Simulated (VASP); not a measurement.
These are LDA (Ceperley-Alder, Perdew-Zunger), VASP's LDA PAW potentials (set 64) (plane waves; VASP) values and carry that method's errors.

Gaps are without spin-orbit coupling.

```
Quantity                                              Result
---------------------------------------------  -------------
volume per atom                                22.40 Å³/atom
band gap (over mesh and band path)                   1.32 eV
smallest direct gap (over mesh and band path)        1.98 eV
```

**Question.** Which relaxed crystal gives these values?
(A) PbO, P4/nmm (129)
(B) AlAs, F-43m (216)
(C) SrTiO3, Pm-3m (221)
(D) Mg3Sb2, P-3m1 (164)

**Answer.** B, AlAs, F-43m (216)
